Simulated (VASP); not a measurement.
Level of theory: LDA (Ceperley-Alder, Perdew-Zunger), VASP's LDA PAW potentials (set 64) (plane waves; VASP).

The input files of a VASP run:

POSCAR:
```
K atom
1
   12.0000000000     0.0000000000     0.0000000000
    0.0000000000    12.5000000000     0.0000000000
    0.0000000000     0.0000000000    13.0000000000
K
1
Direct
  0.0000000000   0.0000000000   0.0000000000
```

KPOINTS:
```
Automatic mesh
0
Gamma
1 1 1
0 0 0
```

INCAR:
```
LREAL = F   ! projection in real space or not
ISMEAR = 0
ISYM = 0
EDIFF = 1E-6
SYSTEM = K atom
ENCUT = 520   ! plane-wave cut-off (eV)
LCHARG = F
ISPIN = 2
PREC = Normal
SIGMA = 0.01
LASPH = T   ! aspherical one-centre terms
LWAVE = F
NUPDOWN = 1
ALGO = All   ! all-band CG
LORBIT = 10
NELM = 200   ! most electronic steps
MAGMOM = 1
```

POTCAR, in this order: K_sv (LDA.64 set). Program: vasp_gam. Read from the step before: WAVECAR.

Output of the run:

### OSZICAR
```
       N       E                     dE             d eps       ncg     rms           ort
SDA:   1    -0.151186903142E+00   -0.15119E+00    0.00000E+00     9   0.191E-07   0.000E+00
CGA:   2    -0.151186913443E+00   -0.10301E-07   -0.88719E-08     9   0.502E-08   0.336E-08
   1 F= -.15118691E+00 E0= -.15118691E+00  d E =-.234438E-44  mag=     1.0000
```

OUTCAR:
```
------------------------ aborting loop because EDIFF is reached ----------------------------------------
  FORCE on cell =-STRESS in cart. coord.  units (eV):
  Direction    XX          YY          ZZ          XY          YZ          ZX
  --------------------------------------------------------------------------------------
  Total       -0.0548745     -0.0387344     -0.0278495      0.0000006      0.0000004     -0.0000005
  in kB       -0.0450865     -0.0318253     -0.0228820      0.0000005      0.0000004     -0.0000004
  external PRESSURE =      -0.0332646 kB  Pullay stress =       0.0000000 kB
  volume of cell :     1950.00
      direct lattice vectors                 reciprocal lattice vectors
    12.000000000  0.000000000  0.000000000     0.083333333  0.000000000  0.000000000
     0.000000000 12.500000000  0.000000000     0.000000000  0.080000000  0.000000000
     0.000000000  0.000000000 13.000000000     0.000000000  0.000000000  0.076923077
 POSITION                                       TOTAL-FORCE (eV/Angst)
 -----------------------------------------------------------------------------------
      0.00000      0.00000      0.00000         0.000002     -0.000001      0.000010
 -----------------------------------------------------------------------------------
    total drift:                                0.000002     -0.000001      0.000010
  FREE ENERGIE OF THE ION-ELECTRON SYSTEM (eV)
  ---------------------------------------------------
  free  energy   TOTEN  =        -0.1511869134 eV

  energy  without entropy=       -0.1511869134  energy(sigma->0) =       -0.15118691

 total charge

# of ion       s       p       d       tot
------------------------------------------
    1        1.991   5.525   0.000   7.517

 magnetization (x)

# of ion       s       p       d       tot
------------------------------------------
    1        0.049  -0.008   0.000   0.042
```
(Selected blocks of OUTCAR.)

The atom is in its ground state, a doublet with one 4s electron.

The cell is a free atom in a box.
